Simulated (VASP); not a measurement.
Calculation: PBE GGA, VASP's PBE PAW potentials (set 64) (plane waves; VASP 6.6.1).

The input files of a VASP run:

INCAR:
```
SYSTEM = Mo
PREC = Accurate
ENCUT = 480
EDIFF = 1E-7
NELM = 100
ALGO = Normal
LREAL = .FALSE.
LASPH = .TRUE.
ISMEAR = 1
SIGMA = 0.1
GGA = PE
LMAXMIX = 4
LWAVE = .FALSE.
LCHARG = .FALSE.
ISIF = 3
IBRION = 2
NSW = 40
EDIFFG = -0.01
PSTRESS = 100
```

### POSCAR
```
Mo
1.0
 -1.5625250110   1.5625250110   1.5625250110
  1.5625250110  -1.5625250110   1.5625250110
  1.5625250110   1.5625250110  -1.5625250110
Mo
1
Cart
  3.1250500220   0.0000000000   0.0000000000
```

KPOINTS:
```
Automatic mesh
0
Gamma
16 16 16
0 0 0
```

POTCAR, in this order: Mo_sv (PBE.64 set). Program: vasp_std.

Q: Estimate the energy per atom (σ→0) without the PV term, and the band gap (on the k-mesh).

A: 
* **energy per atom (σ→0)**: -10.924 eV/atom
* **band gap (on the k-mesh)**: none (metal, semimetal or under 0.01 eV)

OSZICAR:
```
...
DAV:   7    -0.109271796038E+02    0.76598E-01   -0.20106E-01  3716   0.514E+00    0.881E-01
DAV:   8    -0.109234262960E+02    0.37533E-02   -0.39559E-03  3337   0.889E-01    0.183E-01
DAV:   9    -0.109234919443E+02   -0.65648E-04   -0.78864E-05  3810   0.122E-01    0.817E-02
DAV:  10    -0.109234995798E+02   -0.76355E-05   -0.10708E-05  3361   0.432E-02    0.645E-03
DAV:  11    -0.109234999341E+02   -0.35433E-06   -0.12826E-07  2763   0.406E-03    0.144E-03
DAV:  12    -0.109234998339E+02    0.10021E-06   -0.12606E-08  1889   0.163E-03    0.114E-04
DAV:  13    -0.109234998412E+02   -0.73121E-08   -0.13070E-09  1745   0.519E-04
   1 F= -.99710758E+01 E0= -.99712417E+01  d E =-.997108E+01
```

The compound is Mo in the bcc structure. It was relaxed first under an external pressure of 10 GPa. With PSTRESS set, F and E0 in the last line of OSZICAR include the PV term, so they lie above the energy itself.
